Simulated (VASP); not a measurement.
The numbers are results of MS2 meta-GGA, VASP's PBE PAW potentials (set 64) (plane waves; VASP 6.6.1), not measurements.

VASP ran on this input.

### KPOINTS
```
Automatic mesh
0
Gamma
7 7 4
0 0 0
```

**INCAR**
```
ALGO = Normal
EDIFF = 1E-7
EDIFFG = -0.01
ENCUT = 520
IBRION = 2
ISIF = 4
ISMEAR = 0
LASPH = T
LCHARG = F
LMAXMIX = 6
LMIXTAU = T
LREAL = F
LWAVE = F
METAGGA = MS2
NELM = 100
NSW = 30
PREC = Accurate
SIGMA = 0.05
SYSTEM = PtSe2
```

**POSCAR**
```
PtSe2
1.0
  1.8502660198  -3.2047549909   0.0000000000
  1.8502660198   3.2047549909   0.0000000000
  0.0000000000   0.0000000000   5.8424730522
Pt Se
1 2
Cart
  0.0000000000   0.0000000000   0.0000000000
  1.8502660198   1.0682538001   1.2962753952
  1.8502660198  -1.0682538001   4.5461976570
```

POTCAR, in this order: Pt Se (PBE.64 set). Program: vasp_std.

### Question
What does the run give for the energy per atom (σ→0)?

### Answer

```
Property                       Value
---------------------  -------------
energy per atom (σ→0)  0.702 eV/atom
```

**OSZICAR**
```
...
DAV:   1     0.210512953994E+01   -0.15570E-05   -0.70378E-04   840   0.165E-01    0.138E-02
DAV:   2     0.210512039575E+01   -0.91442E-05   -0.30701E-05   917   0.425E-02    0.616E-03
DAV:   3     0.210512059137E+01    0.19562E-06   -0.60814E-07  1113   0.760E-03    0.332E-03
DAV:   4     0.210512015424E+01   -0.43712E-06   -0.32027E-07   736   0.591E-03    0.852E-04
DAV:   5     0.210512032527E+01    0.17102E-06   -0.10560E-07   672   0.368E-03    0.311E-04
DAV:   6     0.210512018436E+01   -0.14090E-06   -0.30543E-08   476   0.205E-03    0.301E-04
DAV:   7     0.210512023843E+01    0.54064E-07   -0.75338E-09   448   0.963E-04
   2 F= 0.21051202E+01 E0= 0.21051202E+01  d E =-.109394E-04
```

The compound is PtSe2 in the 1T layered structure. This run relaxes the ions and the cell's shape at fixed volume. The zero of the total energy is set by the PBE potentials, not by free atoms under MS2, so its positive sign doesn't mean that the crystal is unbound. Symmetry was kept, so distortions that lower it aren't found.
